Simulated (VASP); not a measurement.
Calculation: PBE GGA, VASP's PBE PAW potentials (set 64) (plane waves; VASP).

VASP ran on this input.

File KPOINTS:
```
Automatic mesh
0
Gamma
6 6 6
0 0 0
```

### INCAR
```
PREC  =  Accurate
LWAVE  =  F
LASPH  =  T   # aspherical one-centre terms
EDIFF  =  1E-6   # SCF stop (eV)
LMAXMIX  =  4   # l cut-off of mixed one-centre charges
NSW  =  40
ISMEAR  =  0   # Gaussian
SYSTEM  =  MgSe
LREAL  =  F   # projection in real space or not
ISIF  =  2   # forces and stress, cell fixed
EDIFFG  =  -0.01
ALGO  =  Normal   # blocked Davidson
GGA  =  PE
SIGMA  =  0.05
NELM  =  100
ENCUT  =  400   # plane-wave cut-off (eV)
IBRION  =  2   # conjugate gradients
LCHARG  =  F
```

POSCAR:
```
MgSe
1
    0.0000000000     2.7300000000     2.7300000000
    2.7300000000     0.0000000000     2.7300000000
    2.7300000000     2.7300000000     0.0000000000
Mg Se
1 1
Direct
 -0.0128205128   0.0128205128   0.0311355311
  0.5000000000   0.5000000000   0.5000000000
```

POTCAR, in this order: Mg Se (PBE.64 set). Program: vasp_std.

Output

### OUTCAR
```
 ion  position               nearest neighbor table
   1  0.987  0.013  0.031-   2 2.61   2 2.68   2 2.73   2 2.73   2 2.78   2 2.85
   2  0.500  0.500  0.500-   1 2.61   1 2.68   1 2.73   1 2.73   1 2.78   1 2.85
  LATTYP: Found a face centered cubic cell.
 ALAT       =     5.4600000000
 Subroutine PRICEL returns:
 Original cell was already a primitive cell.
 Subroutine GETGRP returns: Found  2 space group operations
The static configuration has the point symmetry C_1h.
The dynamic configuration has the point symmetry C_1h.
 Subroutine INISYM returns: Found  2 space group operations
 Subroutine IBZKPT returns following result:
 Found     68 irreducible k-points:

 Following reciprocal coordinates:
            Coordinates               Weight
  0.000000  0.000000  0.000000      1.000000
  0.166667  0.000000  0.000000      4.000000
  0.000000  0.000000  0.166667      4.000000
  0.333333  0.000000  0.000000      4.000000
  0.000000  0.000000  0.333333      4.000000
  0.500000  0.000000  0.000000      2.000000
  0.000000  0.000000  0.500000      2.000000
  0.166667  0.166667  0.000000      2.000000
  0.000000  0.166667  0.166667      2.000000
  0.166667  0.000000  0.166667      2.000000
  0.333333  0.166667  0.000000      4.000000
  0.000000  0.333333  0.166667      4.000000
  0.166667  0.000000  0.333333      4.000000
  0.166667  0.166667 -0.166667      4.000000
  0.000000  0.166667  0.333333      4.000000
 -0.166667  0.166667 -0.166667      4.000000
  0.500000  0.166667  0.000000      4.000000
  0.000000  0.500000  0.166667      4.000000
  0.166667  0.000000  0.500000      4.000000
  0.166667  0.166667 -0.333333      4.000000
  0.000000  0.166667  0.500000      4.000000
 -0.166667  0.333333 -0.166667      4.000000
 -0.333333  0.166667  0.000000      4.000000
  0.000000 -0.333333  0.166667      4.000000
  0.166667  0.000000 -0.333333      4.000000
  0.166667  0.166667  0.500000      4.000000
  0.000000  0.166667 -0.333333      4.000000
 -0.166667  0.500000 -0.166667      4.000000
 -0.166667  0.166667  0.000000      2.000000
  0.000000 -0.166667  0.166667      4.000000
  0.166667  0.000000 -0.166667      4.000000
  0.166667  0.166667  0.333333      2.000000
  0.333333  0.333333  0.000000      2.000000
  0.000000  0.333333  0.333333      2.000000
  0.333333  0.000000  0.333333      2.000000
  0.500000  0.333333  0.000000      4.000000
  0.000000  0.500000  0.333333      4.000000
  0.333333  0.000000  0.500000      4.000000
  0.333333  0.333333 -0.166667      4.000000
  0.000000  0.333333  0.500000      4.000000
   k-points           NKPTS =     68   k-points in BZ     NKDIM =     68   number of bands    NBANDS=      8
   number of dos      NEDOS =    301   number of ions     NIONS =      2
   total plane-waves  NPLWV =  21952
   dimension x,y,z NGX =    28 NGY =   28 NGZ =   28
   dimension x,y,z NGXF=    56 NGYF=   56 NGZF=   56
   ions per type =               1   1
   PREC   = accura    normal or accurate (medium, high low for compatibility)
   ISTART =      0    job   : 0-new  1-cont  2-samecut
   ICHARG =      2    charge: 1-file 2-atom 10-const
   ISPIN  =      1    spin polarized calculation?
   LNONCOLLINEAR =      F non collinear calculations
   LSORBIT =      F    spin-orbit coupling
   INIWAV =      1    electr: 0-lowe 1-rand  2-diag
   ENCUT  =  400.0 eV  29.40 Ry    5.42 a.u.   6.30  6.30  6.30*2*pi/ulx,y,z
   NELM   =    100;   NELMIN=  2; NELMDL= -5     # of ELM steps
   EDIFF  = 0.1E-05   stopping-criterion for ELM
   LREAL  =      F    real-space projection
   NLSPLINE    = F    spline interpolate recip. space projectors
   LMAXMIX     =    4 max onsite mixed and CHGCAR
...
```

OSZICAR:
```
       N       E                     dE             d eps       ncg     rms          rms(c)
DAV:   1     0.197870997628E+02    0.19787E+02   -0.30529E+03  1144   0.637E+02
DAV:   2    -0.695411450291E+01   -0.26741E+02   -0.26066E+02  1432   0.949E+01
DAV:   3    -0.776449078561E+01   -0.81038E+00   -0.81038E+00  1368   0.222E+01
DAV:   4    -0.776682763541E+01   -0.23368E-02   -0.23368E-02  1664   0.136E+00
DAV:   5    -0.776682950510E+01   -0.18697E-05   -0.18697E-05  1336   0.320E-02    0.300E+00
DAV:   6    -0.750406961310E+01    0.26276E+00   -0.54850E-01  1128   0.349E+00    0.192E+00
DAV:   7    -0.746003588372E+01    0.44034E-01   -0.23644E-01  1456   0.244E+00    0.954E-01
DAV:   8    -0.745964076081E+01    0.39512E-03   -0.91963E-03  1224   0.705E-01    0.216E-01
DAV:   9    -0.745960569364E+01    0.35067E-04   -0.12690E-04  1496   0.851E-02    0.123E-01
DAV:  10    -0.745962584665E+01   -0.20153E-04   -0.15066E-04  1512   0.702E-02    0.261E-02
DAV:  11    -0.745962087254E+01    0.49741E-05   -0.21080E-05  1264   0.230E-02    0.868E-03
DAV:  12    -0.745962096430E+01   -0.91766E-07   -0.70592E-07   696   0.600E-03
   1 F= -.74596210E+01 E0= -.74596210E+01  d E =-.745962E+01
       N       E                     dE             d eps       ncg     rms          rms(c)
DAV:   1    -0.746831210732E+01   -0.86912E-02   -0.30250E-01  1136   0.341E+00    0.139E-01
DAV:   2    -0.746892688427E+01   -0.61478E-03   -0.76279E-03  1384   0.709E-01    0.443E-02
DAV:   3    -0.746885483742E+01    0.72047E-04   -0.16071E-04  1480   0.848E-02    0.213E-02
DAV:   4    -0.746884725276E+01    0.75847E-05   -0.65637E-05  1408   0.518E-02    0.678E-03
DAV:   5    -0.746884752805E+01   -0.27528E-06   -0.64163E-06  1208   0.199E-02
   2 F= -.74688475E+01 E0= -.74688475E+01  d E =-.922656E-02
       N       E                     dE             d eps       ncg     rms          rms(c)
DAV:   1    -0.747582369477E+01   -0.69764E-02   -0.27166E+00  1144   0.102E+01    0.417E-01
DAV:   2    -0.748125187592E+01   -0.54282E-02   -0.67582E-02  1376   0.211E+00    0.133E-01
DAV:   3    -0.748061100824E+01    0.64087E-03   -0.14570E-03  1440   0.254E-01    0.632E-02
DAV:   4    -0.748054994642E+01    0.61062E-04   -0.58067E-04  1400   0.154E-01    0.200E-02
DAV:   5    -0.748055288775E+01   -0.29413E-05   -0.57050E-05  1192   0.589E-02    0.118E-02
DAV:   6    -0.748055270612E+01    0.18163E-06   -0.32762E-06  1216   0.142E-02
   3 F= -.74805527E+01 E0= -.74805527E+01  d E =-.209317E-01
       N       E                     dE             d eps       ncg     rms          rms(c)
DAV:   1    -0.748055096855E+01    0.19192E-05   -0.19438E-03  1128   0.273E-01    0.106E-02
DAV:   2    -0.748055503063E+01   -0.40621E-05   -0.49217E-05  1392   0.566E-02    0.365E-03
DAV:   3    -0.748055461411E+01    0.41652E-06   -0.92651E-07  1200   0.650E-03
   4 F= -.74805546E+01 E0= -.74805546E+01  d E =-.209336E-01
       N       E                     dE             d eps       ncg     rms          rms(c)
DAV:   1    -0.748056773969E+01   -0.12709E-04   -0.83532E-04  1128   0.179E-01    0.737E-03
DAV:   2    -0.748056945100E+01   -0.17113E-05   -0.21203E-05  1360   0.372E-02    0.235E-03
DAV:   3    -0.748056925000E+01    0.20100E-06   -0.43370E-07   896   0.448E-03
   5 F= -.74805693E+01 E0= -.74805693E+01  d E =-.146359E-04
```

File OUTCAR:
```
------------------------ aborting loop because EDIFF is reached ----------------------------------------
  FORCE on cell =-STRESS in cart. coord.  units (eV):
  Direction    XX          YY          ZZ          XY          YZ          ZX
  --------------------------------------------------------------------------------------
  Total        0.4012093      0.4012347      0.4011250      0.0000265      0.0000000      0.0000000
  in kB       15.7966007     15.7976015     15.7932806      0.0010440      0.0000000      0.0000000
  external PRESSURE =      15.7958276 kB  Pullay stress =       0.0000000 kB
  volume of cell :       40.69
      direct lattice vectors                 reciprocal lattice vectors
     0.000000000  2.730000000  2.730000000    -0.183150183  0.183150183  0.183150183
     2.730000000  0.000000000  2.730000000     0.183150183 -0.183150183  0.183150183
     2.730000000  2.730000000  0.000000000     0.183150183  0.183150183 -0.183150183
 POSITION                                       TOTAL-FORCE (eV/Angst)
 -----------------------------------------------------------------------------------
      0.05901      2.75613      2.73000         0.004807     -0.005545      0.000000
      2.79099      2.75387      2.73000        -0.004807      0.005545      0.000000
 -----------------------------------------------------------------------------------
    total drift:                               -0.000077      0.000073     -0.000000
  FREE ENERGIE OF THE ION-ELECTRON SYSTEM (eV)
  ---------------------------------------------------
  free  energy   TOTEN  =        -7.4805692500 eV

  energy  without entropy=       -7.4805692500  energy(sigma->0) =       -7.48056925

 reached required accuracy - stopping structural energy minimisation
```
(Selected blocks of OUTCAR.)

CONTCAR:
```
MgSe
   1.00000000000000
     0.0000000000000000    2.7300000000000000    2.7300000000000000
     2.7300000000000000    0.0000000000000000    2.7300000000000000
     2.7300000000000000    2.7300000000000000    0.0000000000000000
  Mg              Se
     1     1
Direct
     0.9939784108693666    0.0060215891306334    0.0155944019130772
     0.4932010763306358    0.5067989236693642    0.5155411291869214
```

The compound is MgSe in the rock salt structure. In the starting cell atoms are displaced from their ideal sites. This run relaxes the ions in a fixed cell. Symmetry was kept, so distortions that lower it aren't found.
